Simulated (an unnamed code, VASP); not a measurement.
# InS in two plane-wave programs

Wanted: the spread between two codes on one cell, functional and k mesh. The cell is taken from a series of runs on this material, whose earlier steps may have relaxed, scaled, displaced or heated it; both programs get it as it stands.

Program: the unnamed code. Level of theory: plane waves, with VASP 6.6.1 beside it; PBEsol. Results are calculated unless marked as measured.

**1. Set-up**

The cell holds 4 atoms: 2 In and 2 S. Cell: a = 3.729 Å, b = 3.816 Å, c = 33.700 Å, α = 90.0°, β = 90.0°, γ = 119.3°. Vacuum lies along c.

**2. VASP: zone-centre phonons, PBEsol, pair 1**

Second derivatives magnify differences that forces hide, and they need a tight electronic threshold.

Lines of VASP's logs that name or quote its potential files are left out.

Input file INCAR:

```
SYSTEM = InS
PREC = Accurate
ENCUT = 500
EDIFF = 1E-08
NELM = 120
ISMEAR = 0
SIGMA = 0.01
LREAL = .FALSE.
ALGO = Normal
GGA = PS
NBANDS = 25
LORBIT = 11
LWAVE = .FALSE.
LCHARG = .FALSE.
ISIF = 2
IBRION = 8
LASPH = .TRUE.
GGA_COMPAT = .FALSE.
EFERMI = MIDGAP
NELMDL = -8
KPAR = 2
```

Input file POSCAR:

```
InS
1.0
    3.7288751359      0.0000000000      0.0000000000
   -1.8644375679      3.3291758713      0.0000000000
    0.0000000000      0.0000000000     33.7000000000
In S
2 2
Direct
    0.3352905659      0.6705811319      0.3675680788
    0.3352905659      0.6705811319      0.2852509123
    0.6647094340      0.3294188681      0.4038018103
    0.6647094340      0.3294188681      0.2490171808
```

Input file KPOINTS:

```
Automatic mesh
0
Gamma
9 9 1
0 0 0
```

The projector-augmented-wave data sets are In_d and S (PBE family, release 64).

On the command line:

```console
mpirun -np 2 vasp_std
```

Numbers of over 12 decimals in the logs are rounded to 6 here.

The log of the run:

```text
[banner, memory and clock lines left out]
running    2 mpi-ranks, on    1 nodes
 distrk:  each k-point on    1 cores,    2 groups
 distr:  one band on    1 cores,    1 groups

 POSCAR found type information on POSCAR InS
 POSCAR found :  2 types and       4 ions
|                                                                             |
|               ----> ADVICE to this user running VASP <----                  |
|                                                                             |
|     You enforced a specific xc type in the INCAR file but a different       |
|     [... a line on the potential file left out ...]
|     I HOPE YOU KNOW WHAT YOU ARE DOING!                                     |
|                                                                             |

 LDA part: xc-table for (Slater+PW92), standard interpolation
 POSCAR, INCAR and KPOINTS ok, starting setup
 FFT: planning ... GRIDC
 FFT: planning ... GRID_SOFT
 FFT: planning ... GRID
 WAVECAR not read
 entering main loop
       N       E                     dE             d eps       ncg     rms          rms(c)
DAV:   1     0.311944967804E+03    0.31194E+03   -0.14929E+04  1378   0.115E+03
DAV:   2     0.211630791315E+02   -0.29078E+03   -0.28619E+03  1519   0.293E+02
DAV:   3    -0.165893902205E+02   -0.37752E+02   -0.37542E+02  1727   0.131E+02
DAV:   4    -0.174793300017E+02   -0.88994E+00   -0.88796E+00  1591   0.263E+01
DAV:   5    -0.175128625118E+02   -0.33533E-01   -0.33528E-01  1945   0.453E+00
DAV:   6    -0.175138792208E+02   -0.10167E-02   -0.10166E-02  1898   0.671E-01
DAV:   7    -0.175138993653E+02   -0.20144E-04   -0.20144E-04  1964   0.100E-01
DAV:   8    -0.175139001503E+02   -0.78502E-06   -0.78498E-06  2002   0.188E-02    0.957E+00
DAV:   9    -0.168038665429E+02    0.71003E+00   -0.16737E+00  1697   0.214E+01    0.618E+00
DAV:  10    -0.167860886324E+02    0.17778E-01   -0.74786E-01  1922   0.676E+00    0.127E+00
DAV:  11    -0.167726951807E+02    0.13393E-01   -0.10418E-01  1917   0.386E+00    0.131E+00
DAV:  12    -0.167729431705E+02   -0.24799E-03   -0.94567E-03  1464   0.514E-01    0.564E-01
DAV:  13    -0.167727218309E+02    0.22134E-03   -0.17677E-03  1846   0.455E-01    0.314E-01
DAV:  14    -0.167726483258E+02    0.73505E-04   -0.74667E-04  1939   0.239E-01    0.733E-02
[...]
DAV:  25    -0.167728464415E+02   -0.29563E-05   -0.82519E-08  1161   0.137E-03    0.116E-03
DAV:  26    -0.167728475752E+02   -0.11337E-05   -0.16843E-08  1187   0.746E-04    0.516E-04
DAV:  27    -0.167728482183E+02   -0.64314E-06   -0.91421E-09  1118   0.405E-04    0.124E-04
DAV:  28    -0.167728486948E+02   -0.47649E-06   -0.86307E-09  1070   0.321E-04    0.320E-04
DAV:  29    -0.167728487885E+02   -0.93694E-07   -0.26882E-10  1140   0.194E-04    0.206E-04
DAV:  30    -0.167728488463E+02   -0.57825E-07   -0.54342E-11   958   0.869E-05    0.157E-04
DAV:  31    -0.167728488660E+02   -0.19695E-07    0.14367E-10   968   0.704E-05    0.560E-05
DAV:  32    -0.167728488701E+02   -0.40836E-08    0.22418E-10   891   0.613E-05
   1 F= -.16772849E+02 E0= -.16772849E+02  d E =0.000000E+00
 Linear response reoptimize wavefunctions to high precision
DAV:   1    -0.167728488734E+02   -0.32496E-08    0.26290E-10   911   0.467E-05
DAV:   2    -0.167728488733E+02    0.10550E-09    0.29007E-10   827   0.185E-05
DAV:   3    -0.167728488733E+02   -0.65484E-10    0.28626E-10   766   0.125E-05
 Linear response DOF=           6
 Linear response progress:
  Degree of freedom:   1/  6
       N       E                     dE             d eps       ncg     rms          rms(c)
RMM:   1    -0.229886325944E+00   -0.22989E+00   -0.57993E-02  2937   0.459E+00
RMM:   2    -0.231750232748E+00   -0.18639E-02   -0.18956E-02  3273   0.109E+00    0.115E-01
RMM:   3    -0.231888405131E+00   -0.13817E-03   -0.25868E-03  3728   0.357E-01    0.502E-02
RMM:   4    -0.231792664111E+00    0.95741E-04   -0.23596E-04  3760   0.122E-01    0.341E-02
[...]
RMM:   9    -0.231773681617E+00    0.48552E-06    0.53795E-07  4102   0.170E-03    0.415E-04
RMM:  10    -0.231773430112E+00    0.25151E-06   -0.17246E-07  4099   0.907E-04    0.111E-04
RMM:  11    -0.231773416141E+00    0.13971E-07    0.47152E-09  4141   0.510E-04    0.121E-04
RMM:  12    -0.231773209999E+00    0.20614E-06    0.16563E-07  4112   0.285E-04    0.460E-05
RMM:  13    -0.231773252217E+00   -0.42218E-07   -0.52617E-08  4158   0.173E-04    0.582E-05
RMM:  14    -0.231773251216E+00    0.10008E-08    0.49320E-08  4243   0.103E-04    0.656E-05
 first order change of Fermi-energy  -0.12550E-04
 force on displaced ion       1 direction 1 :  -5.887  -0.000  -0.000
 Linear response progress:
  Degree of freedom:   2/  6
       N       E                     dE             d eps       ncg     rms          rms(c)
RMM:   1    -0.230189111340E+00   -0.23019E+00   -0.61568E-02  1787   0.455E+00
RMM:   2    -0.232283133994E+00   -0.20940E-02   -0.19028E-02  2012   0.108E+00    0.116E-01
RMM:   3    -0.232407864302E+00   -0.12473E-03   -0.24693E-03  2261   0.349E-01    0.527E-02
RMM:   4    -0.232306872165E+00    0.10099E-03   -0.22955E-04  2303   0.122E-01    0.346E-02
RMM:   5    -0.232294701268E+00    0.12171E-04   -0.53686E-05  2323   0.457E-02    0.454E-03
RMM:   6    -0.232291920133E+00    0.27811E-05   -0.12939E-05  2460   0.193E-02    0.208E-03
[...]
RMM:   7    -0.255871811704E+00   -0.25640E-04   -0.11414E-05  2211   0.108E-02    0.276E-03
RMM:   8    -0.255872651328E+00   -0.83962E-06   -0.40094E-06  2403   0.547E-03    0.295E-03
RMM:   9    -0.255871684144E+00    0.96718E-06   -0.27776E-06  2478   0.223E-03    0.430E-03
RMM:  10    -0.255870874906E+00    0.80924E-06    0.18725E-07  2252   0.105E-03    0.386E-03
RMM:  11    -0.255872012076E+00   -0.11372E-05   -0.24471E-07  2047   0.829E-04    0.229E-03
RMM:  12    -0.255871810117E+00    0.20196E-06   -0.64322E-07  2433   0.363E-04    0.245E-03
RMM:  13    -0.255872253463E+00   -0.44335E-06    0.83302E-07  2145   0.349E-04    0.136E-03
RMM:  14    -0.255873037583E+00   -0.78412E-06   -0.36951E-08  2432   0.258E-04    0.553E-04
RMM:  15    -0.255873241651E+00   -0.20407E-06    0.61696E-10  2439   0.134E-04    0.242E-04
RMM:  16    -0.255873349142E+00   -0.10749E-06   -0.26181E-08  2345   0.129E-04    0.620E-05
RMM:  17    -0.255873361324E+00   -0.12182E-07   -0.57087E-08  2441   0.735E-05    0.845E-05
RMM:  18    -0.255873339039E+00    0.22285E-07    0.98782E-08  2417   0.542E-05    0.746E-05
RMM:  19    -0.255873334110E+00    0.49289E-08    0.82295E-09  2458   0.332E-05    0.546E-05
 first order change of Fermi-energy   0.61120E+00
 force on displaced ion       1 direction 3 :   0.000   0.168 -12.690
 Linear response progress:
  Degree of freedom:   4/  6
       N       E                     dE             d eps       ncg     rms          rms(c)
RMM:   1    -0.106287587867E+00   -0.10629E+00   -0.24406E-03  4285   0.190E+00
RMM:   2    -0.100867081953E+00    0.54205E-02   -0.47146E-03  3330   0.673E-01    0.170E-01
RMM:   3    -0.101643207811E+00   -0.77613E-03   -0.14537E-03  3756   0.246E-01    0.594E-02
RMM:   4    -0.101901518838E+00   -0.25831E-03   -0.22600E-04  3716   0.941E-02    0.223E-02
RMM:   5    -0.102004359738E+00   -0.10284E-03   -0.25438E-05  3905   0.320E-02    0.934E-03
RMM:   6    -0.101997698019E+00    0.66617E-05   -0.27491E-06  4008   0.975E-03    0.433E-03
RMM:   7    -0.101999414178E+00   -0.17162E-05   -0.27710E-07  3821   0.336E-03    0.104E-03
RMM:   8    -0.102004109933E+00   -0.46958E-05   -0.20492E-07  4077   0.147E-03    0.495E-04
RMM:   9    -0.102004464624E+00   -0.35469E-06    0.27424E-06  4336   0.459E-04    0.355E-04
RMM:  10    -0.102003824117E+00    0.64051E-06    0.29508E-08  3941   0.210E-04    0.121E-04
RMM:  11    -0.102003837657E+00   -0.13539E-07   -0.88617E-07  4176   0.922E-05    0.318E-05
RMM:  12    -0.102003817776E+00    0.19881E-07   -0.84909E-08  4289   0.389E-05    0.428E-05
RMM:  13    -0.102003847122E+00   -0.29346E-07   -0.35845E-08  3941   0.254E-05    0.172E-05
RMM:  14    -0.102003854445E+00   -0.73225E-08   -0.18046E-08  4089   0.183E-05    0.111E-05
 first order change of Fermi-energy  -0.12487E-03
 force on displaced ion       3 direction 1 :  -6.040  -0.003   0.001
 Linear response progress:
  Degree of freedom:   5/  6
       N       E                     dE             d eps       ncg     rms          rms(c)
RMM:   1    -0.107163151378E+00   -0.10716E+00   -0.14641E-03  2584   0.192E+00
RMM:   2    -0.101470897772E+00    0.56923E-02   -0.53456E-03  2038   0.685E-01    0.176E-01
RMM:   3    -0.102272154504E+00   -0.80126E-03   -0.15200E-03  2288   0.254E-01    0.615E-02
RMM:   4    -0.102537613487E+00   -0.26546E-03   -0.23082E-04  2259   0.962E-02    0.224E-02
RMM:   5    -0.102637335491E+00   -0.99722E-04   -0.29214E-05  2390   0.336E-02    0.101E-02
RMM:   6    -0.102624819556E+00    0.12516E-04   -0.34772E-06  2412   0.994E-03    0.449E-03
RMM:   7    -0.102629105929E+00   -0.42864E-05   -0.36981E-07  2347   0.348E-03    0.130E-03
RMM:   8    -0.102633554848E+00   -0.44489E-05   -0.14094E-07  2461   0.149E-03    0.521E-04
RMM:   9    -0.102633846894E+00   -0.29205E-06    0.25305E-06  2554   0.450E-04    0.337E-04
RMM:  10    -0.102633141311E+00    0.70558E-06    0.18352E-07  2394   0.226E-04    0.112E-04
RMM:  11    -0.102633007883E+00    0.13343E-06   -0.10425E-06  2608   0.945E-05    0.375E-05
RMM:  12    -0.102633014142E+00   -0.62595E-08   -0.23347E-07  2526   0.401E-05    0.206E-05
RMM:  13    -0.102633004267E+00    0.98750E-08   -0.10382E-07  2427   0.248E-05    0.920E-06
RMM:  14    -0.102632999290E+00    0.49775E-08   -0.27979E-08  2345   0.166E-05    0.414E-06
 first order change of Fermi-energy  -0.29190E-01
 force on displaced ion       3 direction 2 :  -0.000  -6.113   0.177
 Linear response progress:
  Degree of freedom:   6/  6
       N       E                     dE             d eps       ncg     rms          rms(c)
RMM:   1    -0.140475240480E+00   -0.14048E+00    0.27890E-02  2475   0.197E+00
RMM:   2    -0.137165277492E+00    0.33100E-02   -0.41317E-03  2008   0.660E-01    0.219E-01
RMM:   3    -0.137326883322E+00   -0.16161E-03   -0.15663E-03  2348   0.288E-01    0.708E-02
RMM:   4    -0.137364670989E+00   -0.37788E-04   -0.19491E-04  2351   0.838E-02    0.364E-02
RMM:   5    -0.137368656667E+00   -0.39857E-05   -0.83368E-05  2420   0.488E-02    0.129E-02
RMM:   6    -0.137338600294E+00    0.30056E-04   -0.91013E-06  2393   0.163E-02    0.872E-03
RMM:   7    -0.137329548814E+00    0.90515E-05   -0.70494E-07  2402   0.488E-03    0.518E-03
RMM:   8    -0.137336140730E+00   -0.65919E-05    0.11747E-07  2147   0.312E-03    0.176E-03
RMM:   9    -0.137335549514E+00    0.59122E-06    0.87598E-07  2437   0.191E-03    0.933E-04
RMM:  10    -0.137334825831E+00    0.72368E-06   -0.65526E-07  2501   0.776E-04    0.781E-04
RMM:  11    -0.137334821234E+00    0.45975E-08   -0.49574E-07  2513   0.260E-04    0.949E-04
RMM:  12    -0.137334952292E+00   -0.13106E-06    0.20705E-07  2024   0.167E-04    0.135E-03
RMM:  13    -0.137334823605E+00    0.12869E-06   -0.11020E-07  2303   0.502E-04    0.120E-03
RMM:  14    -0.137334999416E+00   -0.17581E-06   -0.49095E-07  3129   0.116E-03    0.470E-03
RMM:  15    -0.137334996500E+00    0.29161E-08    0.41756E-07  2202   0.211E-04    0.525E-03
RMM:  16    -0.137335011738E+00   -0.15239E-07   -0.23420E-07  2446   0.368E-04    0.427E-03
RMM:  17    -0.137335118536E+00   -0.10680E-06   -0.40528E-07  2753   0.594E-04    0.222E-03
RMM:  18    -0.137335235497E+00   -0.11696E-06   -0.63025E-07  2109   0.105E-04    0.201E-03
RMM:  19    -0.137335416417E+00   -0.18092E-06   -0.15155E-07  2295   0.932E-05    0.218E-03
RMM:  20    -0.137335417588E+00   -0.11708E-08   -0.37825E-08  2377   0.371E-05    0.220E-03
 first order change of Fermi-energy  -0.85233E+00
 force on displaced ion       3 direction 3 :   0.000   0.167  -7.818
 Linear response finished
```

(Continued in part 2 of 3.)

[Lines on the potential files, build, host, timing and source positions are cut from VASP's logs without a mark.]

[Logs are printed without paths, hosts, clocks, repeated set-up lines and the standing remarks that a program may print on its own settings, such as how far it seeks lower states.]

[Hosts, paths, dates, database ids (printed as entryN), source tags and the programs' standing remarks are cut or masked in the printed files.]

[VASP runs that did not converge can be left out without a line of their own.]
